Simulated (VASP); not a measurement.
Calculation: PBE GGA, VASP's PBE PAW potentials (set 64) (plane waves; VASP).

VASP ran on this input.

**POSCAR**
```
MnS
1.0
  5.2200000000   2.6100000000   2.6100000000
  2.6100000000   5.2200000000   2.6100000000
  2.6100000000   2.6100000000   5.2200000000
Mn S
2 2
Cartesian
  0.0000000000   0.0000000000   0.0000000000
  5.2200000000   5.2200000000   5.2200000000
  2.6100000000   2.6100000000   2.6100000000
  7.8300000000   7.8300000000   7.8300000000
```

INCAR:
```
# general
SYSTEM =MnS
PREC   =Accurate
ENCUT  =400   # plane-wave cut-off (eV)
LREAL  =.FALSE.   # projection in real space or not
LASPH  =.TRUE.   # aspherical one-centre terms

# electronic loop
EDIFF  =1E-6
NELM   =100
ALGO   =Normal
LMAXMIX=4

# smearing
ISMEAR =0   # Gaussian
SIGMA  =0.05

# functional
GGA    =PE

# spin
ISPIN  =2   # spin-polarised
MAGMOM =1.0 1.0 1.0 1.0

# ions
ISIF   =2

# output
LWAVE  =.FALSE.
LCHARG =.FALSE.
LORBIT =10
```

KPOINTS:
```
K-points
0
gamma
  5 5 5
```

POTCAR, in this order: Mn_pv S (PBE.64 set). Program: vasp_std.

Output of the run:

### OSZICAR
```
       N       E                     dE             d eps       ncg     rms          rms(c)
DAV:   1     0.317096732163E+03    0.31710E+03   -0.18788E+04  2156   0.137E+03
DAV:   2    -0.153307409301E+01   -0.31863E+03   -0.31044E+03  1960   0.391E+02
DAV:   3    -0.264206700435E+02   -0.24888E+02   -0.24197E+02  2331   0.108E+02
DAV:   4    -0.272372352599E+02   -0.81657E+00   -0.81185E+00  2306   0.181E+01
DAV:   5    -0.272551404074E+02   -0.17905E-01   -0.17883E-01  2258   0.301E+00    0.220E+01
DAV:   6    -0.289731609219E+02   -0.17180E+01   -0.52358E+01  2292   0.571E+01    0.205E+01
DAV:   7    -0.275320442142E+02    0.14411E+01   -0.94660E+00  2164   0.367E+01    0.111E+01
DAV:   8    -0.280883272375E+02   -0.55628E+00   -0.10170E+00  2334   0.769E+00    0.627E+00
DAV:   9    -0.280926325346E+02   -0.43053E-02   -0.33633E-01  2310   0.407E+00    0.368E+00
DAV:  10    -0.281016496901E+02   -0.90172E-02   -0.23467E-01  2211   0.312E+00    0.245E+00
DAV:  11    -0.281287928634E+02   -0.27143E-01   -0.49255E-02  2163   0.214E+00    0.113E+00
DAV:  12    -0.281328420654E+02   -0.40492E-02   -0.87112E-03  2289   0.946E-01    0.271E-01
DAV:  13    -0.281329739537E+02   -0.13189E-03   -0.31526E-03  2147   0.251E-01    0.123E-01
DAV:  14    -0.281329619251E+02    0.12029E-04   -0.21074E-04  2243   0.106E-01    0.128E-01
DAV:  15    -0.281330304214E+02   -0.68496E-04   -0.91908E-05  2108   0.759E-02    0.426E-02
DAV:  16    -0.281330367988E+02   -0.63774E-05   -0.16284E-05  2110   0.364E-02    0.164E-02
DAV:  17    -0.281330358884E+02    0.91040E-06   -0.22416E-06  1508   0.764E-03
   1 F= -.28133036E+02 E0= -.28132971E+02  d E =-.129999E-03  mag=     9.3307
```

### OUTCAR
```
------------------------ aborting loop because EDIFF is reached ----------------------------------------
  FORCE on cell =-STRESS in cart. coord.  units (eV):
  Direction    XX          YY          ZZ          XY          YZ          ZX
  --------------------------------------------------------------------------------------
  Total       -1.9981856     -1.9981856     -1.9981856     -0.0201353     -0.0201353     -0.0201353
  in kB      -45.0157924    -45.0157924    -45.0157924     -0.4536149     -0.4536149     -0.4536149
  external PRESSURE =     -45.0157924 kB  Pullay stress =       0.0000000 kB
  volume of cell :       71.12
      direct lattice vectors                 reciprocal lattice vectors
     5.220000000  2.610000000  2.610000000     0.287356322 -0.095785441 -0.095785441
     2.610000000  5.220000000  2.610000000    -0.095785441  0.287356322 -0.095785441
     2.610000000  2.610000000  5.220000000    -0.095785441 -0.095785441  0.287356322
 POSITION                                       TOTAL-FORCE (eV/Angst)
 -----------------------------------------------------------------------------------
      0.00000      0.00000      0.00000        -0.000000     -0.000000      0.000000
      5.22000      5.22000      5.22000        -0.000000     -0.000000      0.000000
      2.61000      2.61000      2.61000         0.000000      0.000000     -0.000000
      7.83000      7.83000      7.83000        -0.000000      0.000000      0.000000
 -----------------------------------------------------------------------------------
    total drift:                                0.000000     -0.000000     -0.000000
  FREE ENERGIE OF THE ION-ELECTRON SYSTEM (eV)
  ---------------------------------------------------
  free  energy   TOTEN  =       -28.1330358884 eV

  energy  without entropy=      -28.1329058891  energy(sigma->0) =      -28.13297089

 total charge

# of ion       s       p       d       tot
------------------------------------------
    1        0.213   6.160   4.930  11.303
    2        0.213   6.160   4.930  11.303
    3        1.328   2.392   0.000   3.720
    4        1.328   2.392   0.000   3.720
--------------------------------------------------
tot          3.083  17.105   9.860  30.047

 magnetization (x)

# of ion       s       p       d       tot
------------------------------------------
    1        0.050   0.038   4.146   4.234
    2        0.050   0.038   4.146   4.234
    3        0.026   0.068   0.000   0.094
    4        0.026   0.068   0.000   0.094
--------------------------------------------------
tot          0.152   0.212   8.291   8.655
```
(Selected blocks of OUTCAR.)

The moments were started parallel, and other spin orders were not tried in this run.

The compound is rock-salt MnS in the doubled cell that could hold AFM-II order, but this run ended ferromagnetic, with both Mn moments parallel. Real MnS orders antiferromagnetically, so this isn't its magnetic ground state. The cell was not relaxed at this level. The k-mesh is coarse (spacing up to 0.40 per Å, 2π included), so the numbers may not be converged in it.
